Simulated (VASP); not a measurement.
Data:

```
CELL_PARAMETERS angstrom
      4.00934     0.00000     0.00000
      0.00000     4.00934     0.00000
      0.00000     0.00000     4.00934
ATOMIC_POSITIONS crystal
  Na 0.00000 0.00000 0.00000
  Nb 0.50000 0.50000 0.50000
  O  0.50000 0.50000 0.00000
  O  0.00000 0.50000 0.50000
  O  0.50000 0.00000 0.50000
```

Level of theory: PBE GGA, VASP's PBE PAW potentials (set 64) (plane waves; VASP). Run with 520 eV cut-off, 4×4×4 Γ-centred mesh, Gaussian smearing of 0.050 eV, potentials Na_pv Nb_sv O.

Task: Give the stress tensor in GPa (positive for a compressed cell).

Result: 
```
-4.54   0.00   0.00
 0.00  -4.54   0.00
 0.00   0.00  -4.54
```
The pressure is its mean diagonal, -4.54 GPa.

The structure comes from a computed database's NaNbO3 entry (Pm-3m); how it stands against other phases isn't given here. The cell was not relaxed at this level.
